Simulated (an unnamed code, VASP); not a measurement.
## ZnCdTeSe (an interface model): VASP beside the unnamed code

INCAR

```
SYSTEM = ZnCdTeSe
  PREC = Accurate
  ENCUT = 520
  EDIFF = 1E-7
  ISMEAR = 0
  SIGMA = 0.02
  LREAL = Auto
  LASPH = .True.
  NELM = 100
  ALGO = Fast
  ISIF = 2
  LWAVE = .False.
  LCHARG = .True.
  GGA = PE
  LELF = .True.
  LVHAR = .True.
  NBANDS = 86
```

The input KPOINTS:

```
regular mesh
0
Gamma
  6 4 1
  0 0 0
```

File POSCAR:

```
ZnCdTeSe
1.0
    4.3055731906      0.0000000000      0.0000000000
    0.0000000000      6.0890000000      0.0000000000
    0.0000000000      0.0000000000     17.1576574749
Cd Se Zn Te
4 4 4 4
Direct
    0.0000000000      0.0165418852      0.0000531944
    0.5000000000      0.5220121471      0.1225551624
    0.0000000000      0.0220121471      0.2524448376
    0.5000000000      0.5165418852      0.3749468056
    0.5000000000      0.2682226277     -0.0024301708
    0.0000000000      0.7708603193      0.1267654853
    0.5000000000      0.2708603193      0.2482345147
    0.0000000000      0.7682226277      0.3774301708
    0.0000000000     -0.0178265263      0.4979045655
    0.5000000000      0.4806579253      0.6273460460
    0.0000000000     -0.0193420747      0.7476539540
    0.5000000000      0.4821734737      0.8770954345
    0.5000000000      0.2297685002      0.5025529678
    0.0000000000      0.7297631216      0.6229832638
    0.5000000000      0.2297631216      0.7520167362
    0.0000000000      0.7297685002      0.8724470322
```

Input for the unnamed code:

```yaml
crystal:
  lattice:
    - [4.3055731906, 0.0, 0.0]
    - [0.0, 6.089, 0.0]
    - [0.0, 0.0, 17.1576574749]
  atoms:
    - { symbol: Cd, position: [0.0, 0.0165418852, 5.31944e-05] }
    - { symbol: Se, position: [0.5, 0.2682226277, -0.0024301708] }
    - { symbol: Cd, position: [0.5, 0.5220121471, 0.1225551624] }
    - { symbol: Se, position: [0.0, 0.7708603193, 0.1267654853] }
    - { symbol: Cd, position: [0.0, 0.0220121471, 0.2524448376] }
    - { symbol: Se, position: [0.5, 0.2708603193, 0.2482345147] }
    - { symbol: Cd, position: [0.5, 0.5165418852, 0.3749468056] }
    - { symbol: Se, position: [0.0, 0.7682226277, 0.3774301708] }
    - { symbol: Zn, position: [0.0, -0.0178265263, 0.4979045655] }
    - { symbol: Te, position: [0.5, 0.2297685002, 0.5025529678] }
    - { symbol: Zn, position: [0.5, 0.4806579253, 0.627346046] }
    - { symbol: Te, position: [0.0, 0.7297631216, 0.6229832638] }
    - { symbol: Zn, position: [0.0, -0.0193420747, 0.747653954] }
    - { symbol: Te, position: [0.5, 0.2297631216, 0.7520167362] }
    - { symbol: Zn, position: [0.5, 0.4821734737, 0.8770954345] }
    - { symbol: Te, position: [0.0, 0.7297685002, 0.8724470322] }
scf:
  occupations: { method: gaussian, width: 0.02 }
  n_extra_bands: 6
output:
  eigenvalues: true
kpoints:
  mp_grid: { grid: [6, 4, 1] }
hamiltonian:
  xc: pbe
```

Alike in both runs: task single point; functional PBE; k mesh 6 × 4 × 1; occupations gaussian, width 0.02 eV; no spin polarisation.

|  | VASP | unnamed code |
| --- | --- | --- |
| version | VASP 6.6.1 | unnamed code |
| potentials or method | VASP PAW PBE potentials, release 64 (Cd, Se, Zn, Te) | scalar-relativistic, plane waves, PAW |
| plane-wave cutoff (eV) | 520 | 420 |
| valence electrons in the cell | 144 | 256 |

|  | VASP | unnamed code | unnamed code less VASP |
| --- | --- | --- | --- |
| gap on the k mesh at the Fermi level (eV) | 0.65 | 0.65 | -0.002 |
| least direct gap on the mesh (eV) | 0.65 | 0.65 | -0.002 |

With one functional, cell and mesh, what is left measures potentials, basis and numerics. The two sets of potentials don't hold the same shells in valence.

Caveats: spin-orbit coupling is left out, which moves the levels of the heavy elements. As with any semilocal functional, this PBE gap is likely too small.

Run times:

- unnamed code: 15 s of wall time on 4 threads of an AMD EPYC 7R13 (Zen 3), started by `dft run input.yaml --threads 4 --pin off --max-ram 11264MiB --backend cpu --events-out ev --progress --plain --runs-dir out`.

Each time is that of a single run on a host shared with other jobs, which can slow it. A run may also have computed things that aren't shown. The unnamed code was a development build. These times show the scale of the cost.
